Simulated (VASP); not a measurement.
VASP runs on LaB6 (atoms displaced from the space group 221 structure) share one base input (PBE GGA, plane waves, VASP's PBE PAW potentials (set 64)) and change the settings named in each case.

**INCAR**
```
LWAVE  =  .FALSE.
LREAL  =  .FALSE.   ! projection in real space or not
LCHARG  =  .FALSE.
ISMEAR  =  -1
PREC  =  Accurate
ALGO  =  Normal   ! blocked Davidson
EDIFF  =  1E-6
SIGMA  =  0.05
SYSTEM  =  LaB6
LASPH  =  .TRUE.   ! aspherical one-centre terms
ISIF  =  2
GGA  =  PE   ! PBE
ENCUT  =  400   ! plane-wave cut-off (eV)
NELM  =  100   ! most electronic steps
LMAXMIX  =  6   ! l cut-off of mixed one-centre charges
```

File KPOINTS:
```
Automatic mesh
0
Gamma
6 6 6
0 0 0
```

File POSCAR:
```
LaB6
1
    4.1526100000     0.0000000000     0.0000000000
    0.0000000000     4.1526100000     0.0000000000
    0.0000000000     0.0000000000     4.1526100000
La B
1 6
Direct
 -0.0019350000  -0.0020970000   0.0037610000
  0.7999450000   0.5016550000   0.5004120000
  0.1994450000   0.5001850000   0.4950210000
  0.4998340000   0.7957990000   0.5006310000
  0.5050480000   0.1985770000   0.5000050000
  0.4953230000   0.5029360000   0.8018550000
  0.5023410000   0.5029450000   0.1983150000
```

POTCAR, in this order: La B (PBE.64 set). Program: vasp_std.

```
change                                                                                                                                                                          E(σ→0) (eV/atom)  pressure (GPa)  largest force (eV/Å)  −TS (eV)
------------------------------------------------------------------------------------------------------------------------------------------------------------------------------  ----------------  --------------  --------------------  --------
base run                                                                                                                                                                                 -7.0022            0.33                 0.722   -0.0093
GGA removed, POTCAR La B (LDA.64 set)                                                                                                                                                    -7.7570           -6.83                 0.607   -0.0092
GGA_COMPAT = .FALSE., LNONCOLLINEAR = .TRUE., LSORBIT = .TRUE., MAGMOM = 0.0 0.0 0.0 0.0 0.0 0.0 0.0 0.0 0.0 0.0 0.0 0.0 0.0 0.0 0.0 0.0 0.0 0.0 0.0 0.0 0.0, program vasp_ncl           -7.0431            0.31                 0.721   -0.0094
KPOINTS 1×1×1 Γ-centred mesh                                                                                                                                                             -6.1083           13.17                 7.160   -0.1327
```
 Energies of different potentials or functionals have different zeros.  At 400 eV the pressure can carry a Pulay error.

Left out are runs that ran out of time, are held back, or changed the cell or the kind of run, fixed moments of cells without a moment, rows past the twelfth, gaps on odd meshes, pressures of charged cells and columns that move by less than the noise.

The structure comes from a computed database's LaB6 entry; how it stands against other phases isn't given here. The cell was not relaxed at this level, its atoms were moved at random.
